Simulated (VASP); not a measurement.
Input:

```xyz
1
Lattice="-1.5936 1.5936 1.5936 1.5936 -1.5936 1.5936 1.5936 1.5936 -1.5936" Properties=species:S:1:pos:R:3 pbc="T T T"
W      0.0000     0.0000     0.0000
```

All values below come from PBE GGA, VASP's PBE PAW potentials (set 64) (plane waves; VASP). Run with 480 eV cut-off, 20×20×20 Γ-centred mesh, first-order Methfessel-Paxton smearing of 0.10 eV, potentials W_sv.

Each row applies one change to this cell, which was relaxed at other settings and keeps the small stress of the first row; at a fixed cut-off the stress holds a Pulay part, so it need not integrate to ΔE exactly. Stress is in GPa, positive when the cell is compressed.

```
change                             ΔE (meV/atom)         σxx         σyy         σzz  largest shear component, with its sign (GPa)  largest force (eV/Å)
---------------------------------  -------------  ----------  ----------  ----------  --------------------------------------------  --------------------
none                                         0.0       -0.61       -0.61       -0.61                                          0.00                 0.000
uniaxial strain of +0.5 % along z            0.9       -1.54       -1.54       -3.24                                          0.00                 0.000
uniaxial strain of -0.5 % along z            0.4        0.35        0.35        2.13                                          0.00                 0.000
uniaxial strain of +1.0 % along z     (withheld)  (withheld)  (withheld)  (withheld)                                    (withheld)            (withheld)
uniaxial strain of -1.0 % along z            2.2        1.34        1.34        4.99                                          0.00                 0.000
uniaxial strain of +1.5 % along z            6.6       -3.33       -3.33       -8.20                                          0.00                 0.000
uniaxial strain of -1.5 % along z     (withheld)  (withheld)  (withheld)  (withheld)                                    (withheld)            (withheld)
uniaxial strain of +2.0 % along z           11.3       -4.18       -4.18      -10.52                                          0.00                 0.000
uniaxial strain of -2.0 % along z           10.4        3.42        3.42       11.00                                          0.00                 0.000
uniaxial strain of +2.5 % along z           17.1       -5.01       -5.01      -12.76                                          0.00                 0.000
uniaxial strain of -2.5 % along z           16.8        4.53        4.53       14.10                                          0.00                 0.000
uniaxial strain of +3.0 % along z           24.1       -5.82       -5.82      -14.92                                          0.00                 0.000
uniaxial strain of -3.0 % along z           24.7        5.68        5.68       17.24                                          0.00                 0.000
```

### Question
Some entries are withheld; supply them.

### Answer

- uniaxial strain of +1.0 % along z, ΔE (meV/atom): 3.2
- uniaxial strain of +1.0 % along z, σxx: -2.45
- uniaxial strain of +1.0 % along z, σyy: -2.45
- uniaxial strain of +1.0 % along z, σzz: -5.77
- uniaxial strain of +1.0 % along z, largest shear component, with its sign (GPa): 0.00
- uniaxial strain of +1.0 % along z, largest force (eV/Å): 0.000
- uniaxial strain of -1.5 % along z, ΔE (meV/atom): 5.5
- uniaxial strain of -1.5 % along z, σxx: 2.36
- uniaxial strain of -1.5 % along z, σyy: 2.36
- uniaxial strain of -1.5 % along z, σzz: 7.96
- uniaxial strain of -1.5 % along z, largest shear component, with its sign (GPa): 0.00
- uniaxial strain of -1.5 % along z, largest force (eV/Å): 0.000

The compound is W in the bcc structure.
